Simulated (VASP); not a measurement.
Output of a VASP run:

### OSZICAR
```
       N       E                     dE             d eps       ncg     rms          rms(c)
DAV:   1     0.431552289198E+03    0.43155E+03   -0.28331E+04  1424   0.149E+03
DAV:   2    -0.173669224951E+02   -0.44892E+03   -0.43987E+03  1604   0.365E+02
DAV:   3    -0.414822224084E+02   -0.24115E+02   -0.23806E+02  1598   0.732E+01
DAV:   4    -0.420481169310E+02   -0.56589E+00   -0.56326E+00  1539   0.107E+01
DAV:   5    -0.420651855406E+02   -0.17069E-01   -0.17062E-01  1709   0.163E+00    0.241E+01
DAV:   6    -0.408149780601E+02    0.12502E+01   -0.18452E+01  1372   0.214E+01    0.744E+00
DAV:   7    -0.403462058625E+02    0.46877E+00   -0.11414E+01  1422   0.150E+01    0.660E+00
DAV:   8    -0.399829804455E+02    0.36323E+00   -0.15669E+00  1615   0.637E+00    0.161E+00
DAV:   9    -0.399847138742E+02   -0.17334E-02   -0.15979E-01  1611   0.190E+00    0.939E-01
DAV:  10    -0.399802656884E+02    0.44482E-02   -0.33681E-02  1663   0.101E+00    0.142E-01
DAV:  11    -0.399806465306E+02   -0.38084E-03   -0.10167E-03  1466   0.185E-01    0.543E-02
DAV:  12    -0.399807095311E+02   -0.63000E-04   -0.40687E-04  1601   0.113E-01    0.200E-02
DAV:  13    -0.399807436699E+02   -0.34139E-04   -0.52933E-05  1478   0.355E-02    0.115E-02
DAV:  14    -0.399807478425E+02   -0.41725E-05   -0.15254E-05  1535   0.189E-02    0.322E-03
DAV:  15    -0.399807482366E+02   -0.39417E-06   -0.74684E-07  1008   0.452E-03
   1 F= -.39980748E+02 E0= -.39980748E+02  d E =-.399807E+02
```

**OUTCAR**
```
------------------------ aborting loop because EDIFF is reached ----------------------------------------
  FORCE on cell =-STRESS in cart. coord.  units (eV):
  Direction    XX          YY          ZZ          XY          YZ          ZX
  --------------------------------------------------------------------------------------
  Total        0.0336062      0.0336062      0.0395847     -0.0000000      0.0000000      0.0000000
  in kB        0.3870886      0.3870887      0.4559502     -0.0000000      0.0000000      0.0000000
  external PRESSURE =       0.4100425 kB  Pullay stress =       0.0000000 kB
  volume of cell :      139.10
      direct lattice vectors                 reciprocal lattice vectors
     1.660960395 -2.876868227  0.000000000     0.301030658 -0.173800105  0.000000000
     1.660960395  2.876868227  0.000000000     0.301030658  0.173800105  0.000000000
     0.000000000  0.000000000 14.554955228     0.000000000  0.000000000  0.068705124
  FREE ENERGIE OF THE ION-ELECTRON SYSTEM (eV)
  ---------------------------------------------------
  free  energy   TOTEN  =       -39.9807482366 eV

  energy  without entropy=      -39.9807482366  energy(sigma->0) =      -39.98074824

 reached required accuracy - stopping structural energy minimisation
```
(Selected blocks of OUTCAR.)

**POSCAR**
```
MoSe2
1
    1.6609603950    -2.8768682269     0.0000000000
    1.6609603950     2.8768682269    -0.0000000000
   -0.0000000000    -0.0000000000    14.5549552284
Mo Se
2 4
Direct
  0.3333330000   0.6666670000   0.2500000000
  0.6666670000   0.3333330000   0.7500000000
  0.3333330000   0.6666670000   0.8647926987
  0.6666670000   0.3333330000   0.3647926987
  0.6666670000   0.3333330000   0.1352073013
  0.3333330000   0.6666670000   0.6352073013
```

Question: Write an INCAR and KPOINTS that could have produced this output.

Answer: Several could match; the one computed here: the input of the run itself, PBE GGA, plane waves, VASP's PBE PAW potentials (set 64).

INCAR:
```
SYSTEM = MoSe2
PREC = Accurate
ENCUT = 500
EDIFF = 1E-6
NELM = 100
ALGO = Normal
LREAL = .FALSE.
LASPH = .TRUE.
ISMEAR = 0
SIGMA = 0.05
GGA = PE
LMAXMIX = 4
LWAVE = .FALSE.
LCHARG = .FALSE.
IBRION = 2
ISIF = 3
NSW = 40
EDIFFG = -0.02
```

KPOINTS:
```
Automatic mesh
0
Gamma
8 8 2
0 0 0
```

POTCAR, in this order: Mo_sv Se (PBE.64 set). Program: vasp_std.

Without a dispersion term in the relaxation, distances and binding between the weakly bound layers, chains or molecules are unreliable, and so is what depends on them.

The compound is MoSe2 in the 2H layered structure. It was relaxed first, which changed the volume by +15 %.
